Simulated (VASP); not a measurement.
# Nb in VASP: single point with PBEsol

Aim: the single point of Nb with PBEsol.

Program: VASP 6.6.1. These are calculated values, not measurements. Logs are shortened: lines on timing, memory, paths and dates and some standing lists are left out, and cuts for length are marked.

### 1 Starting point

The cell holds a slab with vacuum, 1 atom: a = 3.288 Å, b = 3.288 Å, c = 14.000 Å, α = 90.00°, β = 90.00°, γ = 120.00°.

The cell was built by a generator and needn't be a form met in nature.

### 2 Single point, PBEsol, collinear spin, typed start

The input, INCAR:

```
SYSTEM = Nb
PREC     = Accurate       ! precision mode
ENCUT    = 520            ! plane-wave cutoff, eV
EDIFF    = 1E-7           ! SCF threshold, eV
ISMEAR   = -1             ! smearing method
SIGMA    = 0.1            ! smearing width, eV
LREAL    = .False.        ! projectors in reciprocal space
LASPH    = .True.         ! aspherical terms in the spheres
NELM     = 150            ! most SCF steps
ALGO     = Normal         ! electronic algorithm
ISIF     = 2              ! what is computed and relaxed
LWAVE    = .False.        ! write WAVECAR
LCHARG   = .False.        ! write CHGCAR
ISPIN    = 2              ! spin polarisation
MAGMOM   = 1              ! initial moments
LORBIT   = 11             ! projections on sites
LMAXMIX  = 4              ! l up to which the mixer works
GGA      = PS             ! functional
NBANDS   = 16             ! bands
```

The input, KPOINTS:

```
regular mesh
0
Gamma
  10 10 1
  0 0 0
```

The input, POSCAR:

```
Nb
1.0
    3.2880000000      0.0000000000      0.0000000000
   -1.6440000000      2.8474920000      0.0000000000
    0.0000000000      0.0000000000     14.0000000000
Nb
1
Direct
    0.0000000000      0.0000000000      0.5000000000
```

Potentials or basis: VASP PAW PBE potentials, release 64 (Nb_sv).

Run with:

```console
$ cat potpaw_PBE.64/Nb_sv/POTCAR > POTCAR
$ mpirun -np 1 vasp_std > vasp.out
```

OUTCAR:

```text
SYSTEM = Nb
   PREC = Accurate
   ENCUT = 520
   EDIFF = 1E-7
   ISMEAR = -1
   LREAL = .False.
   LASPH = .True.
   NELM = 150
   ISIF = 2
   ISPIN = 2
   LORBIT = 11
   GGA = PS

 ion  position               nearest neighbor table
   1  0.000  0.000  0.500-

  LATTYP: Found a hexagonal cell.
 ALAT       =     3.2880000000
 C/A-ratio  =     4.2579075426

  Lattice vectors:

 A1 = (   3.2880000000,   0.0000000000,   0.0000000000)
 A2 = (  -1.6440000000,   2.8474920000,   0.0000000000)
 A3 = (   0.0000000000,   0.0000000000,  14.0000000000)

Analysis of symmetry for initial positions (statically):
=====================================================================
 Subroutine PRICEL returns:
 Original cell was already a primitive cell.

 Routine SETGRP: Setting up the symmetry group for a
 hexagonal supercell.

 Subroutine GETGRP returns: Found 24 space group operations
 (whereof 24 operations were pure point group operations)
 out of a pool of 24 trial point group operations.

The static configuration has the point symmetry D_6h.

Analysis of symmetry for dynamics (positions and initial velocities):
=====================================================================
 Subroutine PRICEL returns:
 Original cell was already a primitive cell.

 Routine SETGRP: Setting up the symmetry group for a
 hexagonal supercell.

 Subroutine GETGRP returns: Found 24 space group operations
 (whereof 24 operations were pure point group operations)
 out of a pool of 24 trial point group operations.

The dynamic configuration has the point symmetry D_6h.

Analysis of structural, dynamic, and magnetic symmetry:
=====================================================================
 Subroutine PRICEL returns:
 Original cell was already a primitive cell.

 Routine SETGRP: Setting up the symmetry group for a
 hexagonal supercell.

 Subroutine GETGRP returns: Found 24 space group operations
 (whereof 24 operations were pure point group operations)
 out of a pool of 24 trial point group operations.

The overall configuration has the point symmetry D_6h.

 Subroutine INISYM returns: Found 24 space group operations
 (whereof 24 operations are pure point group operations),
 and found     1 'primitive' translations

----------------------------------------------------------------------------------------

                                     Primitive cell

  volume of cell :     131.0758

  direct lattice vectors                    reciprocal lattice vectors
     3.288000000  0.000000000  0.000000000     0.304136253  0.175593118  0.000000000
    -1.644000000  2.847492000  0.000000000     0.000000000  0.351186237  0.000000000
     0.000000000  0.000000000 14.000000000     0.000000000  0.000000000  0.071428571

  length of vectors
     3.288000000  3.288000409 14.000000000     0.351186281  0.351186237  0.071428571

  position of ions in fractional coordinates (direct lattice)
     0.000000000  0.000000000  0.500000000

  ion indices of the primitive-cell ions
   primitive index   ion index
                 1           1

----------------------------------------------------------------------------------------

 KPOINTS: regular mesh

Automatic generation of k-mesh.
 Grid dimensions read from file:
 generate k-points for:   10   10    1

 Generating k-lattice:

  Cartesian coordinates                     Fractional coordinates (reciprocal lattice)
     0.030413625  0.017559312  0.000000000     0.100000000  0.000000000  0.000000000
     0.000000000  0.035118624  0.000000000     0.000000000  0.100000000  0.000000000
     0.000000000  0.000000000  0.071428571     0.000000000  0.000000000  1.000000000

  Length of vectors
     0.035118628  0.035118624  0.071428571

  Shift w.r.t. Gamma in fractional coordinates (k-lattice)
     0.000000000  0.000000000  0.000000000

 Subroutine IBZKPT returns following result:
 ===========================================

 Found     14 irreducible k-points:

 Following reciprocal coordinates:
            Coordinates               Weight
  0.000000  0.000000  0.000000      1.000000
  0.100000 -0.000000  0.000000      6.000000
  0.200000 -0.000000  0.000000      6.000000
  0.300000  0.000000  0.000000      6.000000
  0.400000 -0.000000  0.000000      6.000000
  0.500000  0.000000  0.000000      3.000000
  0.100000  0.100000  0.000000      6.000000
  0.200000  0.100000  0.000000     12.000000
  0.300000  0.100000  0.000000     12.000000
  0.400000  0.100000  0.000000     12.000000
  0.200000  0.200000  0.000000      6.000000
  0.300000  0.200000  0.000000     12.000000
  0.400000  0.200000  0.000000      6.000000
  0.300000  0.300000  0.000000      6.000000
   k-points           NKPTS =     14   k-points in BZ     NKDIM =     14   number of bands    NBANDS=     16
   number of dos      NEDOS =    301   number of ions     NIONS =      1
   total plane-waves  NPLWV =  62208
   dimension x,y,z NGX =    24 NGY =   24 NGZ =  108
   dimension x,y,z NGXF=    48 NGYF=   48 NGZF=  216
   ions per type =               1
   NGX,Y,Z   is equivalent  to a cutoff of  12.13, 12.13, 12.82 a.u.
   NGXF,Y,Z  is equivalent  to a cutoff of  24.27, 24.27, 25.65 a.u.
 SYSTEM =  Nb
   PREC   = accura    normal or accurate (medium, high low for compatibility)
   ISTART =      0    job   : 0-new  1-cont  2-samecut
   ICHARG =      2    charge: 1-file 2-atom 10-const
   ISPIN  =      2    spin polarized calculation?
   LNONCOLLINEAR =      F non collinear calculations
   LSORBIT =      F    spin-orbit coupling
   LASPH  =      T    aspherical Exc in radial PAW
   ENCUT  =  520.0 eV  38.22 Ry    6.18 a.u.   6.11  6.11 26.03*2*pi/ulx,y,z
   NELM   =    150;   NELMIN=  2; NELMDL= -5     # of ELM steps
   EDIFF  = 0.1E-06   stopping-criterion for ELM
   LREAL  =      F    real-space projection
   EDIFFG = 0.1E-05   stopping-criterion for IOM
   NSW    =      0    number of steps for IOM
   IBRION =     -1    ionic relax: 0-MD 1-quasi-New 2-CG
   NFREE  =      0    steps in history (QN), initial steepest desc. (CG)
   ISIF   =      2    stress and relaxation
   ISYM   =      2    0-nonsym 1-usesym 2-fastsym
   POTIM  = 0.5000    time-step for ionic-motion
   TEBEG  =    0.0;   TEEND  =   0.0 temperature during run
   PSTRESS=    0.0 pullay stress
   NELECT =      13.0000    total number of electrons
   NUPDOWN=      -1.0000    fix difference up-down
   EMIN   =  10.00;   EMAX   =-10.00  energy-range for DOS
   EFERMI =   0.00;   METHOD = LEGACY
   ISMEAR =    -1;   SIGMA  =   0.10  broadening in eV -4-tet -1-fermi 0-gaus
   EFERMI_NEDOS =   21; number of points for ismear=-14 and -15
   IALGO  =     38    algorithm
   IMIX   =      4    mixing-type and parameters
     AMIX     =   0.40;   BMIX     =  1.00
     AMIX_MAG =   1.60;   BMIX_MAG =  1.00
  volume/ion in A,a.u.               =     131.08       884.54
  Fermi-wavevector in a.u.,A,eV,Ry     =   0.757789  1.432014  7.813073  0.574245
  Thomas-Fermi vector in A             =   1.856214
   LORBIT       =     11    0 simple, 1 ext, 2 COOP (PROOUT), +10 PAW based schemes
   GGA     = PS    functional components
   LHFCALC =     F    Hartree Fock is set to
   AEXX    =    0.0000 exact exchange contribution
   IVDW    =     0    specifies the selected vdW correction
   LEPSILON=     F    determine dielectric tensor
   LRPA    =     F    only Hartree local field effects (RPA)
 spin polarized calculation
  energy-cutoff  :      520.00
  volume of cell :      131.08
 maximum number of plane-waves:      3560
   NGX = 13   NGY = 13   NGZ = 53

 number of electron      13.0000001 magnetization       1.1235335

 Free energy of the ion-electron system (eV)
  ---------------------------------------------------
  ext. energy  EPLUGINS =         0.00000000
  ---------------------------------------------------
  free energy    TOTEN  =        -6.88103513 eV

  energy without entropy =       -6.77228511  energy(sigma->0) =       -6.82666012

 E-fermi :  -2.0674     XC(G=0):  -3.3258

 val. band max:       -2.0873156067   @ k =   0.3000   0.0000   0.0000
 cond. band min:      -2.0626576906   @ k =   0.2000   0.2000   0.0000
 fundamental gap:      0.0246579161
 Fermi energy:        -2.0674142801

 spin component 1

 k-point     1 :       0.0000    0.0000    0.0000
  band No.  band energies     occupation
      1     -57.6221      1.00000
      2     -33.9102      1.00000
      3     -33.3483      1.00000
      4     -33.3483      1.00000
      5      -6.0037      1.00000
      6      -2.9468      0.99985
[... 8 lines left out ...]
     15       6.4387      0.00000
     16       7.5294      0.00000
[... 229 lines left out ...]
 k-point    14 :       0.3000    0.3000    0.0000
  band No.  band energies     occupation
      1     -57.5822      1.00000
      2     -33.8614      1.00000
      3     -33.6127      1.00000
      4     -33.5492      1.00000
      5      -2.8518      0.99961
      6      -2.6796      0.99781
[... 8 lines left out ...]
     15       6.7657      0.00000
     16       7.2759      0.00000
 Fermi energy:        -2.0674142801

 spin component 2

 k-point     1 :       0.0000    0.0000    0.0000
  band No.  band energies     occupation
      1     -57.2007      1.00000
      2     -33.3669      1.00000
      3     -32.9025      1.00000
      4     -32.9025      1.00000
      5      -5.4785      1.00000
      6      -1.9973      0.33151
[... 8 lines left out ...]
     15       6.7011      0.00000
     16       7.8933      0.00000
[... 229 lines left out ...]
 k-point    14 :       0.3000    0.3000    0.0000
  band No.  band energies     occupation
      1     -57.1613      1.00000
      2     -33.3181      1.00000
      3     -33.1636      1.00000
      4     -33.1008      1.00000
      5      -2.3341      0.93505
      6      -2.1686      0.73348
[... 8 lines left out ...]
     15       7.2067      0.00000
     16       7.6595      0.00000

------------------------ aborting loop because EDIFF is reached ----------------------------------------

  FORCE on cell =-STRESS in cart. coord.  units (eV):
  Direction    XX          YY          ZZ          XY          YZ          ZX
  --------------------------------------------------------------------------------------
  -------------------------------------------------------------------------------------
  Total       -6.5811079     -6.5811101     -0.0121223     -0.0000000      0.0000000      0.0000000
  in kB      -80.4428113    -80.4428379     -0.1481741     -0.0000000      0.0000000      0.0000000
  external PRESSURE =     -53.6779411 kB  Pullay stress =       0.0000000 kB

 VOLUME and BASIS-vectors are now :
 -----------------------------------------------------------------------------
  energy-cutoff  :      520.00
  volume of cell :      131.08
      direct lattice vectors                 reciprocal lattice vectors
     3.288000000  0.000000000  0.000000000     0.304136253  0.175593118  0.000000000
    -1.644000000  2.847492000  0.000000000     0.000000000  0.351186237  0.000000000
     0.000000000  0.000000000 14.000000000     0.000000000  0.000000000  0.071428571

 POSITION                                       TOTAL-FORCE (eV/Angst)
 -----------------------------------------------------------------------------------
      0.00000      0.00000      7.00000         0.000000      0.000000      0.000000
 -----------------------------------------------------------------------------------
    total drift:                                0.000000     -0.000000      0.000000

  FREE ENERGIE OF THE ION-ELECTRON SYSTEM (eV)
  ---------------------------------------------------
  free  energy   TOTEN  =        -6.8810351313 eV

  energy  without entropy=       -6.7722851052  energy(sigma->0) =       -6.82666012

 total charge

# of ion       s       p       d       tot
------------------------------------------
    1        2.182   5.914   2.302  10.398

 magnetization (x)

# of ion       s       p       d       tot
------------------------------------------
    1        0.021   0.019   0.588   0.628
```

It took 86 s on 1 thread of Intel Xeon Platinum 8259CL at 2.50GHz (Skylake/Cascade Lake), shared host; peak memory 0.29 GiB.

Results:

| Item | Value |
| --- | --- |
| Free energy | -6.8810 eV |
| Band gap on the k mesh | none (metal or under the smearing width) |
| Net moment | 1.12 μB per cell |
| Site moments | Nb +0.63 μB |
| Valence electrons inside the program's atomic spheres | Nb 10.40 |

Caveat: the PAW data sets were made with another functional, which shifts forces and pressure a little.
